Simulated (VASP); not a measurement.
A convergence study with VASP on HgSe (zinc blende): one setting is varied, all else stays as given below, so the limit is that of these other settings.

```
CELL_PARAMETERS angstrom
      0.00000     3.04000     3.04000
      3.04000     0.00000     3.04000
      3.04000     3.04000     0.00000
ATOMIC_POSITIONS crystal
  Hg 0.00000 0.00000 0.00000
  Se 0.25000 0.25000 0.25000
```

The numbers are results of PBE GGA, VASP's PBE PAW potentials (set 64) (plane waves; VASP 6.6.1), not measurements. The tightest run used: 600 eV cut-off, 6×6×6 Γ-centred mesh, Gaussian smearing of 0.010 eV, potentials Hg Se.

### Question
The settings run are ENCUT = 200; ENCUT = 300; ENCUT = 400; ENCUT = 500; ENCUT = 600. From which on does the highest Γ mode stay within 1 cm⁻¹ of the tightest run?

### Answer
From ENCUT = 300 on: it is off by 0.4 there and by no more than 1 in any finer run, while ENCUT = 200 is off by 1.2.
```
setting      mean ε∞  highest Γ mode (cm⁻¹)  plane waves  difference judged (cm⁻¹)
-----------  -------  ---------------------  -----------  ------------------------
ENCUT = 200    16.27                  137.9          370                       1.2
ENCUT = 300    16.22                  138.7          680                       0.4
ENCUT = 400    16.17                  139.1         1034                       0.1
ENCUT = 500    16.16                  139.2         1458                       0.2
ENCUT = 600    16.16                  139.1         1895                       0.0
```

Left out are rungs that failed or repeat a setting and relaxations that didn't move; long series are thinned to 24 rows.

The compound is HgSe in the zinc blende structure. The cell was not relaxed at this level. PBE gives HgSe no gap here, so ε∞ depends strongly on the k-mesh: the column shows only how it moves with the cut-off on the 6×6×6 mesh, not a converged dielectric constant. The Γ mode is without LO–TO splitting.
